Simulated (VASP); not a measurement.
Output of a VASP run:

OUTCAR:
```
 ion  position               nearest neighbor table
   1  0.000  0.000  0.000-   4 2.14   3 2.14   4 2.14   4 2.14   3 2.14   3 2.14
   2  0.500  0.500  0.500-   3 2.14   4 2.14   3 2.14   3 2.14   4 2.14   4 2.14
   3  0.250  0.250  0.250-   1 2.14   2 2.14   1 2.14   1 2.14   2 2.14   2 2.14
   4  0.750  0.750  0.750-   2 2.14   1 2.14   2 2.14   2 2.14   1 2.14   1 2.14
  LATTYP: Found a trigonal (rhomboedric) cell.
 ALAT       =     5.7173821932
 COS(alpha) =     0.8748644410
 Subroutine PRICEL returns following result:
  LATTYP: Found a trigonal (rhomboedric) cell.
 ALAT       =     3.1964604000
 COS(alpha) =     0.5996530443
 Subroutine GETGRP returns: Found 12 space group operations
The static configuration has the point symmetry D_3d.
The dynamic configuration has the point symmetry D_3d.
The overall configuration has the point symmetry D_3d.
 Subroutine INISYM returns: Found 12 space group operations
 Subroutine IBZKPT returns following result:
 Found    288 irreducible k-points:

 Following reciprocal coordinates:
            Coordinates               Weight
  0.000000  0.000000  0.000000      1.000000
  0.071429 -0.000000 -0.000000      6.000000
  0.142857  0.000000  0.000000      6.000000
  0.214286 -0.000000 -0.000000      6.000000
  0.285714  0.000000  0.000000      6.000000
  0.357143 -0.000000  0.000000      6.000000
  0.428571 -0.000000 -0.000000      6.000000
  0.500000 -0.000000 -0.000000      3.000000
  0.071429  0.071429 -0.000000      6.000000
  0.142857  0.071429  0.000000     12.000000
  0.214286  0.071429  0.000000     12.000000
  0.285714  0.071429  0.000000     12.000000
  0.357143  0.071429 -0.000000     12.000000
  0.428571  0.071429 -0.000000     12.000000
  0.500000  0.071429  0.000000     12.000000
 -0.428571  0.071429 -0.000000     12.000000
 -0.357143  0.071429 -0.000000     12.000000
 -0.285714  0.071429 -0.000000     12.000000
 -0.214286  0.071429  0.000000     12.000000
 -0.142857  0.071429  0.000000     12.000000
 -0.071429  0.071429  0.000000      6.000000
  0.142857  0.142857  0.000000      6.000000
  0.214286  0.142857  0.000000     12.000000
  0.285714  0.142857  0.000000     12.000000
  0.357143  0.142857 -0.000000     12.000000
  0.428571  0.142857 -0.000000     12.000000
  0.500000  0.142857 -0.000000     12.000000
 -0.428571  0.142857 -0.000000     12.000000
 -0.357143  0.142857 -0.000000     12.000000
 -0.285714  0.142857 -0.000000     12.000000
 -0.214286  0.142857  0.000000     12.000000
 -0.142857  0.142857  0.000000      6.000000
  0.214286  0.214286  0.000000      6.000000
  0.285714  0.214286 -0.000000     12.000000
  0.357143  0.214286 -0.000000     12.000000
  0.428571  0.214286 -0.000000     12.000000
  0.500000  0.214286 -0.000000     12.000000
 -0.428571  0.214286  0.000000     12.000000
 -0.357143  0.214286  0.000000     12.000000
 -0.285714  0.214286 -0.000000     12.000000
   k-points           NKPTS =    288   k-points in BZ     NKDIM =    288   number of bands    NBANDS=     18
   number of dos      NEDOS =    601   number of ions     NIONS =      4
   total plane-waves  NPLWV = 110592
   dimension x,y,z NGX =    48 NGY =   48 NGZ =   48
   dimension x,y,z NGXF=    96 NGYF=   96 NGZF=   96
   ions per type =               2   2
   PREC   = accura    normal or accurate (medium, high low for compatibility)
   ISTART =      0    job   : 0-new  1-cont  2-samecut
   ICHARG =      2    charge: 1-file 2-atom 10-const
   ISPIN  =      2    spin polarized calculation?
   LNONCOLLINEAR =      F non collinear calculations
   LSORBIT =      F    spin-orbit coupling
   INIWAV =      1    electr: 0-lowe 1-rand  2-diag
   ENCUT  =  520.0 eV  38.22 Ry    6.18 a.u.  10.63 10.63 10.63*2*pi/ulx,y,z
   NELM   =    100;   NELMIN=  2; NELMDL= -5     # of ELM steps
   EDIFF  = 0.1E-06   stopping-criterion for ELM
   LREAL  =      F    real-space projection
   NLSPLINE    = F    spline interpolate recip. space projectors
...
```

**OSZICAR**
```
       N       E                     dE             d eps       ncg     rms          rms(c)
DAV:   1     0.254870231981E+03    0.25487E+03   -0.14021E+04 20968   0.190E+03
DAV:   2     0.630338026488E+01   -0.24857E+03   -0.24007E+03 20876   0.405E+02
DAV:   3    -0.331956763700E+02   -0.39499E+02   -0.37685E+02 30614   0.168E+02
DAV:   4    -0.350889890139E+02   -0.18933E+01   -0.18535E+01 27844   0.364E+01
DAV:   5    -0.351335124708E+02   -0.44523E-01   -0.44417E-01 29204   0.502E+00    0.231E+01
DAV:   6    -0.313679897547E+02    0.37655E+01   -0.68139E+01 32434   0.112E+02    0.258E+01
DAV:   7    -0.299162359637E+02    0.14518E+01   -0.11785E+01 33002   0.736E+01    0.126E+01
DAV:   8    -0.299980610406E+02   -0.81825E-01   -0.14010E+00 22384   0.105E+01    0.763E+00
DAV:   9    -0.299610709353E+02    0.36990E-01   -0.38423E-01 36100   0.135E+01    0.192E+00
DAV:  10    -0.299493049220E+02    0.11766E-01   -0.12526E-01 29354   0.937E+00    0.340E-01
DAV:  11    -0.299504200717E+02   -0.11151E-02   -0.25369E-02 32016   0.166E+00    0.953E-02
DAV:  12    -0.299504928692E+02   -0.72797E-04   -0.55919E-04 28592   0.267E-01    0.656E-02
DAV:  13    -0.299505028272E+02   -0.99580E-05   -0.15381E-04 26464   0.276E-01    0.511E-02
DAV:  14    -0.299504916900E+02    0.11137E-04   -0.52298E-05 32370   0.184E-01    0.118E-02
DAV:  15    -0.299504913502E+02    0.33982E-06   -0.56171E-06 23470   0.236E-02    0.982E-03
DAV:  16    -0.299504914815E+02   -0.13129E-06   -0.14162E-06 29486   0.205E-02    0.222E-03
DAV:  17    -0.299504915600E+02   -0.78543E-07   -0.76783E-08 10628   0.438E-03
   1 F= -.29950492E+02 E0= -.29950492E+02  d E =0.000000E+00  mag=    -0.0000
```

**OUTCAR**
```
------------------------ aborting loop because EDIFF is reached ----------------------------------------
  FORCE on cell =-STRESS in cart. coord.  units (eV):
  Direction    XX          YY          ZZ          XY          YZ          ZX
  --------------------------------------------------------------------------------------
  Total        0.0199540      0.0199540      0.0199540     -0.0490578     -0.0490578     -0.0490578
  in kB        0.8243726      0.8243726      0.8243726     -2.0267568     -2.0267568     -2.0267568
  external PRESSURE =       0.8243726 kB  Pullay stress =       0.0000000 kB
  volume of cell :       38.78
      direct lattice vectors                 reciprocal lattice vectors
     4.508576552  2.486080914  2.486080914     0.364784768 -0.129653876 -0.129653876
     2.486080914  4.508576552  2.486080914    -0.129653876  0.364784768 -0.129653876
     2.486080914  2.486080914  4.508576552    -0.129653876 -0.129653876  0.364784768
 POSITION                                       TOTAL-FORCE (eV/Angst)
 -----------------------------------------------------------------------------------
      0.00000      0.00000      0.00000         0.000000      0.000000     -0.000000
      4.74037      4.74037      4.74037        -0.000000      0.000000      0.000000
      2.37018      2.37018      2.37018         0.000000      0.000000      0.000000
      7.11055      7.11055      7.11055        -0.000000     -0.000000      0.000000
 -----------------------------------------------------------------------------------
    total drift:                                0.000000     -0.000000     -0.000000
  FREE ENERGIE OF THE ION-ELECTRON SYSTEM (eV)
  ---------------------------------------------------
  free  energy   TOTEN  =       -29.9504915600 eV

  energy  without entropy=      -29.9504915600  energy(sigma->0) =      -29.95049156

 total charge

# of ion       s       p       d       tot
------------------------------------------
    1        0.297   0.372   6.134   6.803
    2        0.297   0.372   6.134   6.803
    3        1.564   3.423   0.000   4.987
    4        1.564   3.423   0.000   4.987
--------------------------------------------------
tot          3.723   7.590  12.267  23.581

 magnetization (x)

# of ion       s       p       d       tot
------------------------------------------
    1        0.002  -0.007   3.400   3.395
    2       -0.002   0.007  -3.400  -3.395
    3        0.000   0.000   0.000   0.000
    4        0.000   0.000   0.000   0.000
--------------------------------------------------
tot          0.000   0.000   0.000   0.000
```
(Selected blocks of OUTCAR.)

File POSCAR:
```
FeO
1
    4.5085765519     2.4860809137     2.4860809137
    2.4860809137     4.5085765519     2.4860809137
    2.4860809137     2.4860809137     4.5085765519
Fe O
2 2
Direct
  0.0000000000   0.0000000000   0.0000000000
  0.5000000000   0.5000000000   0.5000000000
  0.2500000000   0.2500000000   0.2500000000
  0.7500000000   0.7500000000   0.7500000000
```

Task: Reconstruct the remaining input files.

Result: One answer among several that fit: the input of the run itself, PBE GGA, plane waves, VASP's PBE PAW potentials (set 64).

**INCAR**
```
SYSTEM = FeO
PREC = Accurate
ENCUT = 520
EDIFF = 1E-7
NELM = 100
ALGO = Normal
LREAL = .FALSE.
LASPH = .TRUE.
ISMEAR = -5
GGA = PE
LMAXMIX = 4
ISPIN = 2
MAGMOM = 3.4 -3.4 0.0 0.0
LORBIT = 11
LWAVE = .FALSE.
LCHARG = .TRUE.
NEDOS = 601
ISIF = 2
LEFG = .TRUE.
```

File KPOINTS:
```
Automatic mesh
0
Gamma
14 14 14
0 0 0
```

POTCAR, in this order: Fe O (PBE.64 set). Program: vasp_std.

For a metal the tetrahedron method with Blöchl corrections gives inexact stress and forces.

The compound is FeO in the rock salt, AFM-II order structure. It was relaxed first.
